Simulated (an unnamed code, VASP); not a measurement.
# C ((9,9) graphene nanotube bundle) in two plane-wave programs

One calculation is typed for both programs; each brings its own data sets. How far apart do they land? Of the first pair: The structure shown is the start of the unnamed-code relaxation below; VASP solves that cell, so the two are compared at the walk's first step.

Method: plane waves, with VASP 6.6.1 beside it; PBE with D4, in the unnamed code.

## 1. The starting structure

The cell holds 108 atoms: 108 C. Cell: a = 14.816 Å, b = 14.819 Å, c = 7.115 Å, α = 90.0°, β = 90.0°, γ = 120.0°. It derives from C (graphene). Graphene sheet (a = 2.46 A) rolled into an (9,9) tube of diameter 12.21 A, 3 periods, hexagonal bundle with 3.3 A between walls; (so at first; earlier steps may have moved the atoms), displaced by a Gaussian of 0.02 A. The structure's axis is c.

## 2. The unnamed code: relaxation, PBE with D4

The unnamed code runs on its default PAW (the set named soft_2) files.

The two programs are compared at the cell with which this relaxation starts, whose forces are those of its first step.

input.yaml reads:

```yaml
crystal:
  lattice:
    - [14.81558, -0.00276, -0.00482]
    - [-7.41018, 12.83335, 0.00601]
    - [-0.0023, 0.00198, 7.11477]
  atoms:
    - { symbol: C, position: [0.42286, 0.05254, 0.16696] }
    - { symbol: C, position: [0.44173, 0.10536, 0.00023] }
    - { symbol: C, position: [0.4618, 0.20675, 8.0e-05] }
    - { symbol: C, position: [0.46195, 0.25323, 0.16666] }
    - { symbol: C, position: [0.44237, 0.33487, 0.16649] }
    - { symbol: C, position: [0.42378, 0.36906, 0.99973] }
    - { symbol: C, position: [0.37029, 0.42298, 0.3329] }
    - { symbol: C, position: [0.33634, 0.44186, 0.16615] }
    - { symbol: C, position: [0.25504, 0.46197, 0.166] }
    - { symbol: C, position: [0.20869, 0.46211, 0.99927] }
    - { symbol: C, position: [0.10745, 0.44253, 0.99916] }
    - { symbol: C, position: [0.05465, 0.42394, 0.16578] }
    - { symbol: C, position: [0.94721, 0.37044, 0.16572] }
    - { symbol: C, position: [0.89437, 0.33648, 0.33238] }
    - { symbol: C, position: [0.79293, 0.25515, 0.33236] }
    - { symbol: C, position: [0.74645, 0.2088, 0.16571] }
    - { symbol: C, position: [0.66481, 0.10754, 0.16577] }
    - { symbol: C, position: [0.63063, 0.05475, 0.99916] }
    - { symbol: C, position: [0.57674, 0.94734, 0.99926] }
    - { symbol: C, position: [0.55788, 0.89451, 0.16599] }
    - { symbol: C, position: [0.53779, 0.79311, 0.16615] }
    - { symbol: C, position: [0.53764, 0.74663, 0.99957] }
    - { symbol: C, position: [0.55722, 0.66499, 0.99974] }
    - { symbol: C, position: [0.57581, 0.63081, 0.16651] }
    - { symbol: C, position: [0.62929, 0.57689, 0.16668] }
    - { symbol: C, position: [0.66323, 0.55799, 0.0001] }
    - { symbol: C, position: [0.74452, 0.53786, 0.00024] }
    - { symbol: C, position: [0.79087, 0.53773, 0.16697] }
    - { symbol: C, position: [0.89212, 0.5573, 0.16708] }
    - { symbol: C, position: [0.94492, 0.57593, 0.00045] }
[... 72 atom lines left out ...]
    - { symbol: C, position: [0.05236, 0.62945, 0.66718] }
    - { symbol: C, position: [0.10521, 0.6634, 0.83386] }
    - { symbol: C, position: [0.20664, 0.74473, 0.83385] }
    - { symbol: C, position: [0.25312, 0.79109, 0.0005] }
    - { symbol: C, position: [0.33478, 0.89234, 0.00045] }
    - { symbol: C, position: [0.36895, 0.94512, 0.83373] }
kpoints:
  mp_grid: { grid: [1, 1, 2] }
hamiltonian:
  xc: pbe
  dispersion: d4
scf:
  occupations: { method: gaussian, width: 0.025 }
output:
  forces: true
  eigenvalues: true
  stress: true
relax:
  f_tol: 0.05
  max_steps: 70
```

Command:

```console
$ dft run input.yaml --threads 4 --pin off --max-ram 8192MiB --backend cpu --events-out ev --progress --plain --runs-dir out
```

Numbers of over 12 decimals in the logs are rounded to 6 here.

What it wrote:

```text
Warning: at least one further symmetry operation maps every atom of the structure, as the run holds it, onto an atom to within 2.91e-5 (fractional), and is not used: no operation is sought that the atoms, as the run holds them, miss by more than 2.00e-5, twice crystal.symmetry.tolerance (1.0e-5). The run uses 1 unitary operations. The run imposes no operation that its atoms and lattice do not hold. Figures that only  [...]
Warning: output.stress: scf.convergence.dr2_threshold = 1e-7 eV (the SCF's general default) is looser than the 1.08e-8 eV advised for a printed stress (1e-10 eV for each atom of the cell: 108). What an SCF threshold leaves in a stress goes as its square root, and in the free energy as the threshold itself, and one threshold admits the most on a small cell: [figures from the program's tests cut] Every solve of this ru [...]
Engine: dft, aarch64-unknown-linux-gnu
Pseudopotentials: kind: paw
Pseudopotential: C, paw, valence charge 4, recommended cutoff 420 eV (normal), C.paw
Functional definition: PBE
  parameter kappa = 0.804
  parameter beta = 0.066725
  exchange = pbe_x(kappa = kappa, mu = beta*pi^2/3)
  correlation = pbe_c(beta = beta)
Crystal: 108 atoms, lattice volume = 1352.611 Å³
Basis set: ecut = 420 eV, 26407 PW (Γ), exchange–correlation on 200×200×96 points (8 copies of the dense FFT grid, shifted against one another)
Bands: 324, of which v1, the nominal top of the filled ones, is band 216 counted from 1 (215 counted from 0)
Symmetry: 1 space group operations
Space group: P1 (ITA 1), of the structure as read, at distance tolerance 1.1e-4 Å
k-points: 2
Non-local potential: C, projectors of the file, l = 0: 2, l = 1: 2, l = 2: 1
PAW form: soft (Blöchl's): semilocal exchange-correlation on the pseudo side does not see the compensation charge
PAW one-centre angular grid: C, 110 points (default); XC on 64 Gauss nodes
Initial density: superposition of atomic densities (neutral atoms: chi_scale 0, normalization atom), corrected by the library's trained network
Initial wavefunctions: pseudopotential atomic-orbital guess
Functional: x = pbe(κ = 0.804, μ = 0.219515), c = pbe(β = 0.066725)
SCF iter   1: F=—  HF=-27100.090868 eV  |F-HF|=—  |Δ(HF+E_count)|=         —  Δρ=5.46e-3  dr2=9.60e-1  ethr=1.77e-3  ⟨swp⟩=7.0  Hψ=3110  notcnv=0  defer=152
preconditioner: auto → Resta (q_TF=auto, 2.256 Å⁻¹)  ε∞=2.7  [insulator: Δε(μ)=0.279 eV  Ē_g=15.964 eV  σ=0.025 eV  W_gap=1.00  n_scr=268 (ndim 8)  ℏωp=21.0 eV  f_vac=0.356  D(μ)=0.00/eV (n_scr^D=0)  ε∞_Penn≈2.7  vacuum switching on, ρ_ref=1.8e-2 e/Å³]
SCF iter   2: F=—  HF=-27099.928642 eV  |F-HF|=—  |Δ(HF+E_count)|=   1.62e-1  Δρ=2.10e-3  dr2=6.39e-2  ethr=2.22e-4  ⟨swp⟩=2.0  Hψ=971  notcnv=0  defer=206
SCF iter   3: F=—  HF=-27099.936387 eV  |F-HF|=—  |Δ(HF+E_count)|=   7.75e-3  Δρ=7.72e-4  dr2=7.80e-3  ethr=1.48e-5  ⟨swp⟩=2.0  Hψ=782  notcnv=0  defer=206
SCF iter   4: F=—  HF=-27099.942440 eV  |F-HF|=—  |Δ(HF+E_count)|=   6.05e-3  Δρ=3.07e-4  dr2=1.18e-3  ethr=1.81e-6  ⟨swp⟩=2.0  Hψ=721  notcnv=0  defer=206
SCF iter   5: F=—  HF=-27099.944746 eV  |F-HF|=—  |Δ(HF+E_count)|=   2.31e-3  Δρ=4.94e-5  dr2=8.24e-5  ethr=2.72e-7  ⟨swp⟩=2.5  Hψ=941  notcnv=0  defer=206
SCF iter   6: F=—  HF=-27099.944822 eV  |F-HF|=—  |Δ(HF+E_count)|=   7.54e-5  Δρ=3.77e-5  dr2=1.64e-4  ethr=1.45e-8  ⟨swp⟩=26.0  Hψ=6131  notcnv=0
SCF iter   7: F=-27099.944809 eV  HF=-27099.944809 eV  |F-HF|=3.74e-8  |Δ(HF+E_count)|=   1.30e-5  Δρ=5.15e-6  dr2=4.42e-7  ethr=1.45e-8  ⟨swp⟩=9.5  Hψ=2690  notcnv=0
[...]
- { symbol: C, position: [0.440590, 0.073022, 0.000256089] }
    - { symbol: C, position: [0.474609, 0.180501, 0.000133062] }
    - { symbol: C, position: [0.480913, 0.231931, 0.166719] }
    - { symbol: C, position: [0.467001, 0.319392, 0.166561] }
    - { symbol: C, position: [0.448716, 0.356227, 0.999805] }
    - { symbol: C, position: [0.398263, 0.415472, 0.332976] }
    - { symbol: C, position: [0.367638, 0.440832, 0.166222] }
    - { symbol: C, position: [0.294163, 0.474839, 0.166072] }
    - { symbol: C, position: [0.249020, 0.481130, 0.999332] }
    - { symbol: C, position: [0.147622, 0.467229, 0.999223] }
    - { symbol: C, position: [0.092478, 0.448922, 0.165843] }
    - { symbol: C, position: [0.982742, 0.398377, 0.165775] }
    - { symbol: C, position: [0.926745, 0.367722, 0.332414] }
    - { symbol: C, position: [0.819241, 0.294219, 0.332387] }
    - { symbol: C, position: [0.767802, 0.249066, 0.165727] }
    - { symbol: C, position: [0.680339, 0.147653, 0.165777] }
    - { symbol: C, position: [0.643505, 0.092521, 0.999153] }
    - { symbol: C, position: [0.584265, 0.982811, 0.999246] }
    - { symbol: C, position: [0.558905, 0.926824, 0.165973] }
    - { symbol: C, position: [0.524909, 0.819347, 0.166095] }
    - { symbol: C, position: [0.518626, 0.767924, 0.999510] }
    - { symbol: C, position: [0.532539, 0.680460, 0.999669] }
    - { symbol: C, position: [0.550846, 0.643639, 0.166424] }
    - { symbol: C, position: [0.601369, 0.584461, 0.166585] }
[...]
- { symbol: C, position: [0.851985, 0.532677, 0.833672] }
    - { symbol: C, position: [0.907122, 0.550963, 0.667052] }
    - { symbol: C, position: [0.016855, 0.601437, 0.667120] }
    - { symbol: C, position: [0.072856, 0.632079, 0.833814] }
    - { symbol: C, position: [0.180358, 0.705603, 0.833842] }
    - { symbol: C, position: [0.231789, 0.750769, 0.000502074] }
    - { symbol: C, position: [0.319254, 0.852185, 0.00045187] }
    - { symbol: C, position: [0.356075, 0.907326, 0.833742] }
```

Wall time 5.9 min (4 threads of Arm Neoverse V1, shared host); peak memory 4.2 GiB.

The column dr2 measures how far the density is from self-consistency, as an energy; F and HF (Harris–Foulkes) agree once it is small.

## 3. VASP: single point, PBE with D4, start cell, pair 1

The same cell, functional, mesh and smearing now go to VASP, with its own data sets.

Lines of VASP's logs that name or quote its potential files are left out.

INCAR reads:

```
SYSTEM = C
PREC = Accurate
ENCUT = 520
EDIFF = 1E-06
NELM = 120
ISMEAR = 0
SIGMA = 0.025
LREAL = Auto
ALGO = Normal
GGA = PE
IVDW = 13
NBANDS = 296
LORBIT = 11
LWAVE = .FALSE.
LCHARG = .FALSE.
ISIF = 2
LASPH = .TRUE.
GGA_COMPAT = .FALSE.
EFERMI = MIDGAP
KPAR = 2
```

POSCAR reads:

```
C
1.0
   14.8155800000     -0.0027600000     -0.0048200000
   -7.4101800000     12.8333500000      0.0060100000
   -0.0023000000      0.0019800000      7.1147700000
C
108
Direct
    0.4228577932      0.0525357645      0.1669530336
    0.4417290792      0.1053602841      0.0002210311
    0.4618114547      0.2067567011      0.0000787081
    0.4619524913      0.2532296720      0.1666553804
    0.4423645891      0.3348643400      0.1664888201
    0.4237803771      0.3690579747      0.9997345311
    0.3702856156      0.4229762956      0.3329017461
    0.3363398356      0.4418544370      0.1661579521
    0.2550369168      0.4619642223      0.1660015535
    0.2086898778      0.4621025775      0.9992619085
    0.1074462862      0.4425327929      0.9991583147
    0.0546490528      0.4239315997      0.1657761126
    0.9472108926      0.3704405192      0.1657232127
    0.8943702353      0.3364762153      0.3323694197
    0.7929284996      0.2551532071      0.3323600216
    0.7464458246      0.2088001518      0.1657050024
    0.6648069028      0.1075437542      0.1657727092
    0.6306384976      0.0547549088      0.9991516147
    0.5767366628      0.9473395430      0.9992606498
    0.5578795688      0.8945119091      0.1659959441
    0.5377962435      0.7931180870      0.1661523195
    0.5376480194      0.7466352450      0.9995723711
    0.5572198219      0.6649953794      0.9997342398
    0.5758169334      0.6308095376      0.1665025862
    0.6292862471      0.5768808209      0.1666733812
    0.6632346208      0.5579943665      0.0000965004
    0.7445297437      0.5378689958      0.0002482218
    0.7908673443      0.5377207705      0.1669752190
    0.8921213303      0.5573113356      0.1670834874
    0.9449148476      0.5759275954      0.0004502134
[... 72 atom lines left out ...]
    0.0523595991      0.6294498447      0.6671791283
    0.1052043195      0.6634042799      0.8338629862
    0.2066364504      0.7447350818      0.8338489457
    0.2531201646      0.7910902155      0.0005025583
    0.3347808924      0.8923362253      0.0004536155
    0.3689537083      0.9451203982      0.8337287338
```

KPOINTS reads:

```
Automatic mesh
0
Gamma
1 1 2
0 0 0
```

PAW data sets: C (PBE family, release 64).

Command:

```console
$ mpirun -np 8 vasp_std
```

What it wrote:

```text
[banner, memory and clock lines left out]
running    8 mpi-ranks, on    1 nodes
[...]
|                                                                             |
|           W    W    AA    RRRRR   N    N  II  N    N   GGGG   !!!           |
|           W    W   A  A   R    R  NN   N  II  NN   N  G    G  !!!           |
|           W    W  A    A  R    R  N N  N  II  N N  N  G       !!!           |
|           W WW W  AAAAAA  RRRRR   N  N N  II  N  N N  G  GGG   !            |
|           WW  WW  A    A  R   R   N   NN  II  N   NN  G    G                |
|           W    W  A    A  R    R  N    N  II  N    N   GGGG   !!!           |
|                                                                             |
|     For optimal performance we recommend to set                             |
|       NCORE = 2 up to number-of-cores-per-socket                            |
|     NCORE specifies how many cores store one orbital (NPAR=cpu/NCORE).      |
|     This setting can greatly improve the performance of VASP for DFT.       |
[...]
|                                                                             |
|        The reciprocal lattice is triclinic,                                 |
|        whereas your k-lattice is base-centered monoclinic.                  |
|                                                                             |
|     Results are often still useful ...                                      |
|                                                                             |

 POSCAR, INCAR and KPOINTS ok, starting setup
[...]
entering main loop
       N       E                     dE             d eps       ncg     rms          rms(c)
DAV:   1     0.269871793181E+04    0.26987E+04   -0.21118E+05  1184   0.131E+03
DAV:   2    -0.757777435304E+03   -0.34565E+04   -0.32942E+04  1552   0.316E+02
DAV:   3    -0.106119348148E+04   -0.30342E+03   -0.29971E+03  1424   0.923E+01
DAV:   4    -0.106919812143E+04   -0.80046E+01   -0.79685E+01  1512   0.167E+01
[...]
DAV:  18    -0.977851278543E+03   -0.53703E-04   -0.19875E-06   976   0.211E-03    0.103E-03
DAV:  19    -0.977851279918E+03   -0.13759E-05   -0.15078E-07   848   0.783E-04    0.765E-04
DAV:  20    -0.977851280259E+03   -0.34072E-06   -0.44723E-08   800   0.436E-04
   1 F= -.99416310E+03 E0= -.99416310E+03  d E =-.359436E-13
```

From OUTCAR (step 3):

```text
  FREE ENERGIE OF THE ION-ELECTRON SYSTEM (eV)
  ---------------------------------------------------
  free  energy   TOTEN  =      -994.1631022237 eV

  energy  without entropy=     -994.1631022237  energy(sigma->0) =     -994.16310222
```

The run ends at a pressure of 22.68 GPa, with forces up to 0.50 eV/Å.

## 4. Comparison

Known differences besides the potentials themselves: the cutoff is 420 eV in the unnamed code and 520 eV in VASP (PREC = Accurate, projectors in real space). Total energies have different zeros and are not compared.

Forces on 9 of the 108 atoms, those with the largest forces and the largest differences (eV/Å; atoms numbered as in POSCAR):

```
atom         unnamed x, y, z            VASP x, y, z
  C3     0.471, 0.123, 0.001    0.480, 0.124, -0.001
 C21   -0.469, -0.120, 0.000  -0.477, -0.125, -0.001
 C27  -0.128, -0.464, -0.001   -0.132, -0.478, 0.000
 C39     0.471, 0.117, 0.000    0.480, 0.124, -0.001
 C53    -0.376, 0.180, 0.004   -0.386, 0.188, -0.003
 C63  -0.132, -0.469, -0.003   -0.132, -0.478, 0.000
 C69    0.343, -0.338, 0.001    0.346, -0.349, 0.009
 C75     0.468, 0.122, 0.002    0.480, 0.124, -0.001
 C99  -0.128, -0.467, -0.004   -0.132, -0.478, 0.000
```

The forces differ by 5.2 meV/Å r.m.s., which is 2.0 % of the r.m.s. force of 0.256 eV/Å (both taken over all components). Where the cell holds vacuum, a pressure given here is an average over it and none of the material.

## 5. The unnamed code: relaxation, PBE with D4

This run makes the geometry at which the two programs are then compared.

The structure compared here is the end of the unnamed-code relaxation.

This is the run of step 2 again, met here at its other cell.

## 6. VASP: single point, PBE with D4, relaxed atoms in a fixed cell, pair 2

The same cell, functional, mesh and smearing now go to VASP, with its own data sets.

INCAR, as its differences from that of step 3:

```diff
@@ -2,3 +2,3 @@
 PREC = Accurate
-ENCUT = 520
+ENCUT = 600
 EDIFF = 1E-06
```

POSCAR reads:

```
C
1.0
   14.8155800000     -0.0027600000     -0.0048200000
   -7.4101800000     12.8333500000      0.0060100000
   -0.0023000000      0.0019800000      7.1147700000
C
108
Direct
    0.4152500000      0.0170400000      0.1669833333
    0.4405900000      0.0730200000      0.0002566667
    0.4746100000      0.1805000000      0.0001333333
    0.4809100000      0.2319300000      0.1667200000
    0.4670000000      0.3193900000      0.1665600000
    0.4487200000      0.3562300000      0.9998033333
    0.3982600000      0.4154700000      0.3329766667
    0.3676400000      0.4408300000      0.1662233333
    0.2941600000      0.4748400000      0.1660733333
    0.2490200000      0.4811300000      0.9993333333
    0.1476200000      0.4672300000      0.9992233333
    0.0924800000      0.4489200000      0.1658433333
    0.9827400000      0.3983800000      0.1657766667
    0.9267400000      0.3677200000      0.3324133333
    0.8192400000      0.2942200000      0.3323866667
    0.7678000000      0.2490700000      0.1657266667
    0.6803400000      0.1476500000      0.1657766667
    0.6435100000      0.0925200000      0.9991533333
    0.5842666667      0.9828100000      0.9992466667
    0.5589066667      0.9268200000      0.1659733333
    0.5249100000      0.8193500000      0.1660966667
    0.5186300000      0.7679200000      0.9995100000
    0.5325400000      0.6804600000      0.9996700000
    0.5508500000      0.6436400000      0.1664233333
    0.6013700000      0.5844600000      0.1665866667
    0.6320100000      0.5591200000      0.0000066667
    0.7054600000      0.5250900000      0.0001566667
    0.7505900000      0.5187800000      0.1668966667
    0.8519900000      0.5326800000      0.1670066667
    0.9071200000      0.5509600000      0.0003866667
[... 72 atom lines left out ...]
    0.0168500000      0.6014400000      0.6671200000
    0.0728600000      0.6320800000      0.8338133333
    0.1803600000      0.7056000000      0.8338433333
    0.2317900000      0.7507700000      0.0005033333
    0.3192500000      0.8521900000      0.0004500000
    0.3560766667      0.9073300000      0.8337433333
```

KPOINTS is that of step 3.

Command:

```console
$ mpirun -np 8 vasp_std
```

What it wrote:

```text
[banner, memory and clock lines left out]
running    8 mpi-ranks, on    1 nodes
[...]
[... a notice as in an earlier step ...]

 LDA part: xc-table for (Slater+PW92), standard interpolation
 [... a notice as in an earlier step ...]

 POSCAR, INCAR and KPOINTS ok, starting setup
[...]
entering main loop
       N       E                     dE             d eps       ncg     rms          rms(c)
DAV:   1     0.281599374734E+04    0.28160E+04   -0.22626E+05  1184   0.146E+03
DAV:   2    -0.731198440891E+03   -0.35472E+04   -0.33791E+04  1584   0.324E+02
DAV:   3    -0.105187717920E+04   -0.32068E+03   -0.31657E+03  1400   0.951E+01
DAV:   4    -0.106077137108E+04   -0.88942E+01   -0.88582E+01  1528   0.175E+01
[...]
DAV:  18    -0.982287346742E+03   -0.47745E-04   -0.23060E-06  1032   0.206E-03    0.779E-04
DAV:  19    -0.982287349147E+03   -0.24044E-05   -0.13843E-07   832   0.733E-04    0.452E-04
DAV:  20    -0.982287349199E+03   -0.51950E-07   -0.30761E-08   808   0.356E-04
   1 F= -.99926698E+03 E0= -.99926698E+03  d E =-.236574E-97
```

Parts of OUTCAR (step 6):

```text
  FREE ENERGIE OF THE ION-ELECTRON SYSTEM (eV)
  ---------------------------------------------------
  free  energy   TOTEN  =      -999.2669801930 eV

  energy  without entropy=     -999.2669801930  energy(sigma->0) =     -999.26698019
```

The run ends at a pressure of 12.55 GPa, with forces up to 0.018 eV/Å.

## 7. Differences

What differs besides the data sets and the points named for the pairs above, as far as they apply: the cutoff is 420 eV in the unnamed code and 600 eV in VASP (PREC = Accurate, projectors in real space). Total energies have different zeros and are not compared.

Both answers:

| quantity | unnamed code | VASP | difference |
| --- | --- | --- | --- |
| pressure (GPa) | 12.54 | 12.55 | -0.01 |
| gap on the k mesh (eV) | 0.744 | 0.744 | 0.000 |

The largest component of a force difference here is 14 meV/Å. A gap on the mesh is an upper bound, since the band edges may lie between its points. Where the cell holds vacuum, a pressure given here is an average over it and none of the material.

(Part 1 of 2 ends here.)

[Lines on the potential files, build, host, timing and source positions are cut from VASP's logs without a mark.]

[Logs are printed without paths, hosts, clocks, repeated set-up lines and the standing remarks that a program may print on its own settings, such as how far it seeks lower states.]

[Hosts, paths, dates, database ids (printed as entryN), source tags and the programs' standing remarks are cut or masked in the printed files.]

[VASP runs that did not converge can be left out without a line of their own.]
